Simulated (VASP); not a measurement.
Output of a VASP run:

### OSZICAR
```
       N       E                     dE             d eps       ncg     rms          rms(c)
DAV:   1     0.347949745287E+03    0.34795E+03   -0.99775E+03  7392   0.128E+03
DAV:   2     0.623750469477E+01   -0.34171E+03   -0.33688E+03 10085   0.656E+02
DAV:   3    -0.135504779036E+02   -0.19788E+02   -0.19247E+02 12096   0.170E+02
DAV:   4    -0.138683000361E+02   -0.31782E+00   -0.31289E+00 11132   0.209E+01
DAV:   5    -0.138740393124E+02   -0.57393E-02   -0.57346E-02 12320   0.259E+00    0.761E+00
DAV:   6    -0.126561298119E+02    0.12179E+01   -0.28699E+00  9168   0.219E+01    0.227E+00
DAV:   7    -0.125007107408E+02    0.15542E+00   -0.69733E-01  9483   0.985E+00    0.870E-01
DAV:   8    -0.124905083879E+02    0.10202E-01   -0.27961E-02 10352   0.248E+00    0.236E-01
DAV:   9    -0.124891277124E+02    0.13807E-02   -0.75958E-03  9611   0.106E+00    0.219E-02
DAV:  10    -0.124891432901E+02   -0.15578E-04   -0.11688E-04 12373   0.163E-01    0.854E-03
DAV:  11    -0.124891389339E+02    0.43562E-05   -0.46279E-06  9477   0.324E-02    0.179E-03
DAV:  12    -0.124891408890E+02   -0.19552E-05   -0.23976E-07  5592   0.104E-02    0.112E-03
DAV:  13    -0.124891405795E+02    0.30955E-06   -0.62795E-08  5053   0.560E-03
   1 F= -.12489141E+02 E0= -.12489026E+02  d E =-.342540E-03
```

### OUTCAR
```
------------------------ aborting loop because EDIFF is reached ----------------------------------------
  FORCE on cell =-STRESS in cart. coord.  units (eV):
  Direction    XX          YY          ZZ          XY          YZ          ZX
  --------------------------------------------------------------------------------------
  Total       -0.3194383      0.1494578      0.1800681     -0.1371380      0.0000000      0.0000000
  in kB      -10.3971985      4.8646110      5.8609240     -4.4636210      0.0000000      0.0000000
  external PRESSURE =       0.1094455 kB  Pullay stress =       0.0000000 kB
  volume of cell :       49.22
      direct lattice vectors                 reciprocal lattice vectors
     1.681979000 -2.853264000  0.000000000     0.297268872 -0.175237903  0.000000000
     1.681979000  2.853264000  0.000000000     0.297268872  0.175237903  0.000000000
     0.000000000  0.000000000  5.128480000     0.000000000  0.000000000  0.194989549
 POSITION                                       TOTAL-FORCE (eV/Angst)
 -----------------------------------------------------------------------------------
      1.68198      0.95109      1.28212         0.113024      0.031051      0.000000
      1.76067     -0.95109      3.84636        -0.113024     -0.031051     -0.000000
 -----------------------------------------------------------------------------------
    total drift:                                0.000012     -0.000000      0.000000
  FREE ENERGIE OF THE ION-ELECTRON SYSTEM (eV)
  ---------------------------------------------------
  free  energy   TOTEN  =       -12.4891405795 eV

  energy  without entropy=      -12.4887980394  energy(sigma->0) =      -12.48902640
```
(Selected blocks of OUTCAR.)

**POSCAR**
```
Sc
1
    1.6819790000    -2.8532640000     0.0000000000
    1.6819790000     2.8532640000     0.0000000000
    0.0000000000     0.0000000000     5.1284800000
Sc
2
Direct
  0.3333330000   0.6666670000   0.2500000000
  0.6900580000   0.3567240000   0.7500000000
```

### Question
Reconstruct the remaining input files.

### Answer
This is not unique; one that fits is the input of the run itself, PBE GGA, plane waves, VASP's PBE PAW potentials (set 64).

INCAR:
```
SYSTEM = Sc
PREC = Accurate; ENCUT = 400; LREAL = F
LASPH = T
EDIFF = 1E-6; NELM = 100; ALGO = Normal
LMAXMIX = 4
ISMEAR = 1; SIGMA = 0.1
GGA = PE
ISIF = 2
LWAVE = F; LCHARG = F
```

**KPOINTS**
```
Automatic
0
gamma
11 11 7
```

POTCAR, in this order: Sc_sv (PBE.64 set). Program: vasp_std.

The compound is Sc in the hcp structure. The cell was not relaxed at this level, atoms are displaced from their ideal sites.
